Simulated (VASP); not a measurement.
# CuAgMo (P-6m2) in VASP: single point with PBEsol

Aim: the single point of CuAgMo with PBEsol.

Program: VASP 6.6.1. These are calculated values, not measurements. Logs are shortened: lines on timing, memory, paths and dates and some standing lists are left out, and cuts for length are marked.

## 1. The structure

Symmetry: P-6m2, No. 187, hexagonal system. The conventional cell has a = 3.658 Å, b = 3.658 Å, c = 3.840 Å, α = 90.00°, β = 90.00°, γ = 120.00°. Mo (site symmetry -6m2) is surrounded by 6 Cu at 2.85 Å and 6 Ag at 2.85 Å. Cu (site symmetry -6m2) has 3 Ag at 2.11 Å as nearest neighbours. Ag (site symmetry -6m2) is surrounded by 3 Cu at 2.11 Å.

The cell was built by a generator and needn't be a form met in nature.

## 2. Single point, PBEsol

File INCAR:

```
SYSTEM = CuAgMo
PREC = Accurate
ENCUT = 520
EDIFF = 1E-7
ISMEAR = 0
SIGMA = 0.1
LREAL = .False.
LASPH = .True.
NELM = 60
ALGO = Fast
ISIF = 2
LWAVE = .False.
LCHARG = .False.
GGA = PS
NBANDS = 25
```

File KPOINTS:

```
Automatic mesh
0
Gamma
  6 6 6
  0 0 0
```

File POSCAR:

```
CuAgMo
1.0
    3.6575800000      0.0000000000      0.0000000000
   -1.8287900000      3.1675500000      0.0000000000
    0.0000000000      0.0000000000      3.8404600000
Mo Cu Ag
1 1 1
Direct
    0.0000000000      0.0000000000      0.0000000000
    0.3333333300      0.6666666700      0.5000000000
    0.6666666700      0.3333333300      0.5000000000
```

Potentials or basis: VASP PAW PBE potentials, release 64 (Mo_sv, Cu, Ag).

Run with:

```
$ cat potpaw_PBE.64/Mo_sv/POTCAR potpaw_PBE.64/Cu/POTCAR potpaw_PBE.64/Ag/POTCAR > POTCAR
$ mpirun -np 1 vasp_std > vasp.out
```

OUTCAR:

```text
SYSTEM = CuAgMo
   PREC = Accurate
   ENCUT = 520
   EDIFF = 1E-7
   ISMEAR = 0
   LREAL = .False.
   LASPH = .True.
   NELM = 60
   ISIF = 2
   GGA = PS

 ion  position               nearest neighbor table
   1  0.000  0.000  0.000-   2 2.85   2 2.85   3 2.85   3 2.85   2 2.85   3 2.85   2 2.85   3 2.85
                             3 2.85   3 2.85   2 2.85   2 2.85
   2  0.333  0.667  0.500-   3 2.11   3 2.11   3 2.11   1 2.85   1 2.85   1 2.85   1 2.85   1 2.85
                             1 2.85
   3  0.667  0.333  0.500-   2 2.11   2 2.11   2 2.11   1 2.85   1 2.85   1 2.85   1 2.85   1 2.85
                             1 2.85

  LATTYP: Found a hexagonal cell.
 ALAT       =     3.6575800000
 C/A-ratio  =     1.0500002734

  Lattice vectors:

 A1 = (   3.6575800000,   0.0000000000,   0.0000000000)
 A2 = (  -1.8287900000,   3.1675500000,   0.0000000000)
 A3 = (   0.0000000000,   0.0000000000,   3.8404600000)

Analysis of symmetry for initial positions (statically):
=====================================================================
 Subroutine PRICEL returns:
 Original cell was already a primitive cell.

 Routine SETGRP: Setting up the symmetry group for a
 hexagonal supercell.

 Subroutine GETGRP returns: Found 12 space group operations
 (whereof 12 operations were pure point group operations)
 out of a pool of 24 trial point group operations.

The static configuration has the point symmetry D_3h.

Analysis of symmetry for dynamics (positions and initial velocities):
=====================================================================
 Subroutine PRICEL returns:
 Original cell was already a primitive cell.

 Routine SETGRP: Setting up the symmetry group for a
 hexagonal supercell.

 Subroutine GETGRP returns: Found 12 space group operations
 (whereof 12 operations were pure point group operations)
 out of a pool of 24 trial point group operations.

The dynamic configuration has the point symmetry D_3h.

 Subroutine INISYM returns: Found 12 space group operations
 (whereof 12 operations are pure point group operations),
 and found     1 'primitive' translations

----------------------------------------------------------------------------------------

                                     Primitive cell

  volume of cell :      44.4939

  direct lattice vectors                    reciprocal lattice vectors
     3.657580000  0.000000000  0.000000000     0.273404820  0.157850705  0.000000000
    -1.828790000  3.167550000  0.000000000     0.000000000  0.315701410  0.000000000
     0.000000000  0.000000000  3.840460000     0.000000000  0.000000000  0.260385475

  length of vectors
[... 82 lines left out ...]
   ENCUT  =  520.0 eV  38.22 Ry    6.18 a.u.   6.80  6.80  7.14*2*pi/ulx,y,z
   NELM   =     60;   NELMIN=  2; NELMDL= -5     # of ELM steps
   EDIFF  = 0.1E-06   stopping-criterion for ELM
   LREAL  =      F    real-space projection
   EDIFFG = 0.1E-05   stopping-criterion for IOM
   NSW    =      0    number of steps for IOM
   IBRION =     -1    ionic relax: 0-MD 1-quasi-New 2-CG
   NFREE  =      0    steps in history (QN), initial steepest desc. (CG)
   ISIF   =      2    stress and relaxation
   ISYM   =      2    0-nonsym 1-usesym 2-fastsym
   POTIM  = 0.5000    time-step for ionic-motion
   TEBEG  =    0.0;   TEEND  =   0.0 temperature during run
   PSTRESS=    0.0 pullay stress
   NELECT =      36.0000    total number of electrons
   NUPDOWN=      -1.0000    fix difference up-down
   EMIN   =  10.00;   EMAX   =-10.00  energy-range for DOS
   EFERMI =   0.00;   METHOD = LEGACY
   ISMEAR =     0;   SIGMA  =   0.10  broadening in eV -4-tet -1-fermi 0-gaus
   EFERMI_NEDOS =   21; number of points for ismear=-14 and -15
   IALGO  =     68    algorithm
   IMIX   =      4    mixing-type and parameters
     AMIX     =   0.40;   BMIX     =  1.00
     AMIX_MAG =   1.60;   BMIX_MAG =  1.00
  volume/ion in A,a.u.               =      14.83       100.09
  Fermi-wavevector in a.u.,A,eV,Ry     =   1.525488  2.882754 31.662306  2.327114
  Thomas-Fermi vector in A             =   2.633651
   LORBIT       =      0    0 simple, 1 ext, 2 COOP (PROOUT), +10 PAW based schemes
   GGA     = PS    functional components
   LHFCALC =     F    Hartree Fock is set to
   AEXX    =    0.0000 exact exchange contribution
   IVDW    =     0    specifies the selected vdW correction
   LEPSILON=     F    determine dielectric tensor
   LRPA    =     F    only Hartree local field effects (RPA)
 non-spin polarized calculation
 RMM-DIIS sequential band-by-band and
 Gauss-broadening in eV      SIGMA  =   0.10
  energy-cutoff  :      520.00
  volume of cell :       44.49
 maximum number of plane-waves:      1218
 NGX is ok and might be reduce to    28
   NGX = 13   NGY = 13   NGZ = 15

 number of electron      35.9999996 magnetization

 Free energy of the ion-electron system (eV)
  ---------------------------------------------------
  ext. energy  EPLUGINS =         0.00000000
  ---------------------------------------------------
  free energy    TOTEN  =       -14.09875285 eV

  energy without entropy =      -14.07561716  energy(sigma->0) =      -14.08718500

 E-fermi :   9.4977     XC(G=0): -12.8970

 val. band max:        9.4747771123   @ k =   0.5000   0.0000   0.0000
 cond. band min:       9.5033846615   @ k =   0.3333  -0.0000   0.3333
 fundamental gap:      0.0286075492
 Fermi energy:         9.4977356792

 k-point     1 :       0.0000    0.0000    0.0000
  band No.  band energies     occupation
      1     -51.4797      2.00000
      2     -25.5648      2.00000
      3     -25.4991      2.00000
      4     -25.4990      2.00000
      5       1.0213      2.00000
      6       3.0657      2.00000
[... 661 lines left out ...]
     24      18.0548      0.00000
     25      19.7500      0.00000

 [... further k-points ...]
[... 5 lines left out ...]
  --------------------------------------------------------------------------------------
  -------------------------------------------------------------------------------------
  Total       13.2625741     13.2625138     -3.6675687      0.0000000     -0.0000000      0.0000000
  in kB      477.5708894    477.5687194   -132.0651668      0.0000000     -0.0000000      0.0000000
  external PRESSURE =     274.3581473 kB  Pullay stress =       0.0000000 kB

 VOLUME and BASIS-vectors are now :
 -----------------------------------------------------------------------------
  energy-cutoff  :      520.00
  volume of cell :       44.49
      direct lattice vectors                 reciprocal lattice vectors
     3.657580000  0.000000000  0.000000000     0.273404820  0.157850705  0.000000000
    -1.828790000  3.167550000  0.000000000     0.000000000  0.315701410  0.000000000
     0.000000000  0.000000000  3.840460000     0.000000000  0.000000000  0.260385475

 POSITION                                       TOTAL-FORCE (eV/Angst)
 -----------------------------------------------------------------------------------
      0.00000      0.00000      0.00000         0.000000      0.000000      0.000000
     -0.00000      2.11170      1.92023         0.000000      0.000000      0.000000
      1.82879      1.05585      1.92023        -0.000000     -0.000000      0.000000
 -----------------------------------------------------------------------------------
    total drift:                               -0.000011     -0.000134      0.000000

  FREE ENERGIE OF THE ION-ELECTRON SYSTEM (eV)
  ---------------------------------------------------
  free  energy   TOTEN  =       -14.0987528502 eV

  energy  without entropy=      -14.0756171572  energy(sigma->0) =      -14.08718500
```

OSZICAR:

```text
N       E                     dE             d eps       ncg     rms          rms(c)
DAV:   1     0.311241489816E+03    0.31124E+03   -0.18387E+04  1440   0.193E+03
[... 14 lines left out ...]
RMM:  16    -0.140987800210E+02    0.56447E-04   -0.27223E-04  1782   0.140E-01    0.118E-01
RMM:  17    -0.140987667952E+02    0.13226E-04   -0.15801E-05  1716   0.391E-02    0.756E-02
RMM:  18    -0.140987525959E+02    0.14199E-04   -0.38134E-05  1810   0.716E-02    0.288E-02
RMM:  19    -0.140987527077E+02   -0.11180E-06   -0.51592E-06  1652   0.159E-02    0.125E-02
RMM:  20    -0.140987527588E+02   -0.51087E-07   -0.21607E-06  1561   0.167E-02    0.480E-03
RMM:  21    -0.140987528777E+02   -0.11894E-06   -0.75590E-07  1319   0.563E-03    0.636E-03
RMM:  22    -0.140987528502E+02    0.27543E-07   -0.17049E-07   885   0.464E-03
   1 F= -.14098753E+02 E0= -.14087185E+02  d E =-.231357E-01
```

It took 40 s on 1 thread of Intel Xeon Platinum 8488C (Sapphire Rapids), shared host; peak memory 0.17 GiB.

Results:

```
Free energy            : -14.0988 eV
Pressure               : 27.4 GPa
Band gap on the k mesh : none (metal or under the smearing width)
```

Caveat: so large a pressure means that the cell lies far from this level's equilibrium, or that cutoff or potentials fall short; the potentials were made for another functional, which shifts forces and pressure.
